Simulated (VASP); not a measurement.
# Th2TeN2 (I4/mmm) in VASP: single point with r2SCAN

Aim: the single point of Th2TeN2 with r2SCAN.

Program: VASP 6.6.1. These are calculated values, not measurements. Logs are shortened: lines on timing, memory, paths and dates and some standing lists are left out, and cuts for length are marked.

## Step 1: The cell of the first run

Symmetry: I4/mmm, No. 139, tetragonal system. Conventional cell: a = 4.103 Å, b = 4.103 Å, c = 13.177 Å, α = 90.00°, β = 90.00°, γ = 90.00°. Th (site symmetry 4mm) has 4 N at 2.35 Å within 3.1 Å. Within 3.1 Å of N (site symmetry -4m2) lie 4 Th at 2.35 Å and 4 N at 2.90 Å. Te (site symmetry 4/mmm) has 10 Th at 3.61 to 4.43 Å and 8 N at 3.88 Å and 4 Te at 4.10 Å within 4.7 Å.

## Step 2: Single point, r2SCAN

Contents of POSCAR:

```
Th2TeN2
1.0
   -2.0515552135      2.0515552135      6.5885156718
    2.0515552135     -2.0515552135      6.5885156718
    2.0515552135      2.0515552135     -6.5885156718
Th N Te
2 2 1
Direct
    0.3364345000      0.3364345000      0.0000000000
    0.6635655000      0.6635655000      0.0000000000
    0.7500000000      0.2500000000      0.5000000000
    0.2500000000      0.7500000000      0.5000000000
    0.0000000000      0.0000000000      0.0000000000
```

Contents of INCAR.step1:

```
PREC = Accurate
ENCUT = 520
ISMEAR = 0
SIGMA = 0.05
LREAL = F
LASPH = T
NELM = 100
NBANDS = 28
GGA = PE
ALGO = Normal
EDIFF = 1E-4
LWAVE = T
LCHARG = F
```

Contents of INCAR.step2:

```
PREC = Accurate
ENCUT = 520
EDIFF = 1E-6
ISMEAR = 0
SIGMA = 0.05
LREAL = F
LASPH = T
NELM = 100
ALGO = Normal
ISIF = 2
LWAVE = F
LCHARG = F
METAGGA = R2SCAN
LMIXTAU = T
NBANDS = 28
ISTART = 1
```

Contents of KPOINTS:

```
Automatic mesh
0
Gamma
  8 8 8
```

Potentials or basis: VASP PAW PBE potentials, release 64 (Th, N, Te).

Started as:

```console
$ cat potpaw_PBE.64/Th/POTCAR potpaw_PBE.64/N/POTCAR potpaw_PBE.64/Te/POTCAR > POTCAR
$ cp INCAR.step1 INCAR
$ mpirun -np 1 vasp_std > vasp.out
$ cp INCAR.step2 INCAR
$ mpirun -np 1 vasp_std > vasp.out
```

OUTCAR:

```text
PREC = Accurate
   ENCUT = 520
   EDIFF = 1E-6
   ISMEAR = 0
   LREAL = F
   LASPH = T
   NELM = 100
   ISIF = 2
   METAGGA = R2SCAN
   ISTART = 1

 ion  position               nearest neighbor table
   1  0.336  0.336  0.000-   3 2.35   4 2.35   4 2.35   3 2.35   5 3.61   5 3.61   5 3.61   5 3.61
                             2 3.69   2 3.69   2 3.69   2 3.69
   2  0.664  0.664  0.000-   4 2.35   3 2.35   3 2.35   4 2.35   5 3.61   5 3.61   5 3.61   5 3.61
                             1 3.69   1 3.69   1 3.69   1 3.69
   3  0.750  0.250  0.500-   1 2.35   2 2.35   1 2.35   2 2.35
   4  0.250  0.750  0.500-   1 2.35   2 2.35   1 2.35   2 2.35
   5  0.000  0.000  0.000-   2 3.61   1 3.61   2 3.61   1 3.61   1 3.61   2 3.61   2 3.61   1 3.61

  LATTYP: Found a body centered tetragonal cell.
 ALAT       =     4.1031104270
 C/A-ratio  =     3.2114737290

  Lattice vectors:

 A1 = (  -2.0515552135,   2.0515552135,   6.5885156718)
 A2 = (   2.0515552135,  -2.0515552135,   6.5885156718)
 A3 = (   2.0515552135,   2.0515552135,  -6.5885156718)

Analysis of symmetry for initial positions (statically):
=====================================================================
 Subroutine PRICEL returns:
 Original cell was already a primitive cell.

 Routine SETGRP: Setting up the symmetry group for a
 body centered tetragonal supercell.

 Subroutine GETGRP returns: Found 16 space group operations
 (whereof 16 operations were pure point group operations)
 out of a pool of 16 trial point group operations.

The static configuration has the point symmetry D_4h.

Analysis of symmetry for dynamics (positions and initial velocities):
=====================================================================
 Subroutine PRICEL returns:
 Original cell was already a primitive cell.

 Routine SETGRP: Setting up the symmetry group for a
 body centered tetragonal supercell.

 Subroutine GETGRP returns: Found 16 space group operations
 (whereof 16 operations were pure point group operations)
 out of a pool of 16 trial point group operations.

The dynamic configuration has the point symmetry D_4h.

 Subroutine INISYM returns: Found 16 space group operations
 (whereof 16 operations are pure point group operations),
 and found     1 'primitive' translations

[... 99 lines left out ...]
   NELM   =    100;   NELMIN=  2; NELMDL=  0     # of ELM steps
   EDIFF  = 0.1E-05   stopping-criterion for ELM
   LREAL  =      F    real-space projection
   EDIFFG = 0.1E-04   stopping-criterion for IOM
   NSW    =      0    number of steps for IOM
   IBRION =     -1    ionic relax: 0-MD 1-quasi-New 2-CG
   NFREE  =      0    steps in history (QN), initial steepest desc. (CG)
   ISIF   =      2    stress and relaxation
   ISYM   =      2    0-nonsym 1-usesym 2-fastsym
   POTIM  = 0.5000    time-step for ionic-motion
   TEBEG  =    0.0;   TEEND  =   0.0 temperature during run
   PSTRESS=    0.0 pullay stress
   NELECT =      40.0000    total number of electrons
   NUPDOWN=      -1.0000    fix difference up-down
   EMIN   =  10.00;   EMAX   =-10.00  energy-range for DOS
   EFERMI =   0.00;   METHOD = LEGACY
   ISMEAR =     0;   SIGMA  =   0.05  broadening in eV -4-tet -1-fermi 0-gaus
   EFERMI_NEDOS =   21; number of points for ismear=-14 and -15
   IALGO  =     38    algorithm
   IMIX   =      4    mixing-type and parameters
     AMIX     =   0.40;   BMIX     =  1.00
     AMIX_MAG =   1.60;   BMIX_MAG =  1.00
  volume/ion in A,a.u.               =      22.18       149.71
  Fermi-wavevector in a.u.,A,eV,Ry     =   1.165262  2.202025 18.474467  1.357835
  Thomas-Fermi vector in A             =   2.301790
   LORBIT       =      0    0 simple, 1 ext, 2 COOP (PROOUT), +10 PAW based schemes
   METAGGA = R2SCAN    functional components
   LHFCALC =     F    Hartree Fock is set to
   AEXX    =    0.0000 exact exchange contribution
   IVDW    =     0    specifies the selected vdW correction
   LEPSILON=     F    determine dielectric tensor
   LRPA    =     F    only Hartree local field effects (RPA)
 non-spin polarized calculation
 Gauss-broadening in eV      SIGMA  =   0.05
  energy-cutoff  :      520.00
  volume of cell :      110.92
 maximum number of plane-waves:      3013
 NGX is ok and might be reduce to    54
   NGX = 27   NGY = 27   NGZ = 27

 number of electron      39.9999998 magnetization

 Free energy of the ion-electron system (eV)
  ---------------------------------------------------
  ext. energy  EPLUGINS =         0.00000000
  ---------------------------------------------------
  free energy    TOTEN  =      -201.16614763 eV

  energy without entropy =     -201.16614763  energy(sigma->0) =     -201.16614763

 E-fermi :   6.3447     XC(G=0): -10.9424

 val. band max:        6.1137495310   @ k =   0.0000   0.0000   0.0000
 cond. band min:       8.1470204515   @ k =   0.0000   0.0000   0.0000
 fundamental gap:      2.0332709206
 Fermi energy:         6.3447462195

 k-point     1 :       0.0000    0.0000    0.0000
  band No.  band energies     occupation
      1     -33.2020      2.00000
      2     -33.0473      2.00000
      3     -12.4357      2.00000
      4     -11.0334      2.00000
      5     -11.0334      2.00000
      6     -10.4519      2.00000
[... 733 lines left out ...]
     27      10.1593      0.00000
     28      10.2530      0.00000

 [... further k-points ...]

------------------------ aborting loop because EDIFF is reached ----------------------------------------

  FORCE on cell =-STRESS in cart. coord.  units (eV):
  Direction    XX          YY          ZZ          XY          YZ          ZX
  --------------------------------------------------------------------------------------
  -------------------------------------------------------------------------------------
  Total        0.1371500      0.1371500      0.0532407      0.0000000      0.0000000      0.0000000
  in kB        1.9810356      1.9810356      0.7690244      0.0000000      0.0000000      0.0000000
  external PRESSURE =       1.5770318 kB  Pullay stress =       0.0000000 kB

 VOLUME and BASIS-vectors are now :
 -----------------------------------------------------------------------------
  energy-cutoff  :      520.00
  volume of cell :      110.92
      direct lattice vectors                 reciprocal lattice vectors
    -2.051555213  2.051555213  6.588515672     0.000000000  0.243717545  0.075889627
     2.051555213 -2.051555213  6.588515672     0.243717545  0.000000000  0.075889627
     2.051555213  2.051555213 -6.588515672     0.243717545  0.243717545  0.000000000

 POSITION                                       TOTAL-FORCE (eV/Angst)
 -----------------------------------------------------------------------------------
      0.00000      0.00000      4.43321        -0.000000     -0.000000      0.040188
      0.00000      0.00000      8.74382        -0.000000     -0.000000     -0.040188
      0.00000      2.05156      3.29426         0.000000      0.000000     -0.000000
      2.05156      0.00000      3.29426         0.000000      0.000000     -0.000000
      0.00000      0.00000      0.00000         0.000000      0.000000     -0.000000
 -----------------------------------------------------------------------------------
    total drift:                               -0.000000     -0.000000      0.000000

  FREE ENERGIE OF THE ION-ELECTRON SYSTEM (eV)
  ---------------------------------------------------
  free  energy   TOTEN  =      -201.1661476332 eV

  energy  without entropy=     -201.1661476332  energy(sigma->0) =     -201.16614763
```

OSZICAR.step1:

```text
N       E                     dE             d eps       ncg     rms          rms(c)
DAV:   1     0.439723210552E+03    0.43972E+03   -0.16679E+04  3304   0.131E+03
DAV:   2     0.253790392346E+02   -0.41434E+03   -0.40369E+03  4224   0.338E+02
DAV:   3    -0.492714305723E+02   -0.74650E+02   -0.70924E+02  4784   0.134E+02
DAV:   4    -0.546740149920E+02   -0.54026E+01   -0.53916E+01  5504   0.357E+01
DAV:   5    -0.548557953398E+02   -0.18178E+00   -0.18170E+00  5360   0.624E+00    0.564E+01
DAV:   6    -0.434690215990E+02    0.11387E+02   -0.70184E+01  4496   0.408E+01    0.379E+01
DAV:   7    -0.438633547396E+02   -0.39433E+00   -0.94747E+00  4992   0.181E+01    0.255E+01
DAV:   8    -0.442632758191E+02   -0.39992E+00   -0.55273E+00  4060   0.106E+01    0.105E+01
DAV:   9    -0.438320386118E+02    0.43124E+00   -0.45204E+00  4224   0.931E+00    0.132E+00
DAV:  10    -0.438264187986E+02    0.56198E-02   -0.21900E-01  4320   0.286E+00    0.231E+00
DAV:  11    -0.438174555299E+02    0.89633E-02   -0.84002E-02  4704   0.139E+00    0.623E-01
DAV:  12    -0.438186319707E+02   -0.11764E-02   -0.97702E-03  4776   0.547E-01    0.337E-01
DAV:  13    -0.438176287761E+02    0.10032E-02   -0.93398E-03  4760   0.468E-01    0.122E-01
DAV:  14    -0.438176772989E+02   -0.48523E-04   -0.80221E-04  4404   0.181E-01
   1 F= -.43817677E+02 E0= -.43817677E+02  d E =-.179757E-19
```

It took 42 min on 1 thread of Intel Xeon Platinum 8259CL at 2.50GHz (Skylake/Cascade Lake), shared host; peak memory 0.58 GiB.

What came out:

```
Free energy            : -201.1661 eV
Pressure               : 0.2 GPa
Largest force          : 0.040 eV/Å
Band gap on the k mesh : 2.03 eV
```

Forces on the atoms (eV/Å):
```
Th   0.000  0.000  0.040
Th   0.000  0.000 -0.040
N    0.000  0.000  0.000
N    0.000  0.000  0.000
Te   0.000  0.000  0.000
```

Caveat: the PAW data sets were made with another functional, which shifts forces and pressure a little; spin-orbit coupling is left out, which moves the levels of the heavy elements. A k mesh can miss the band edges.
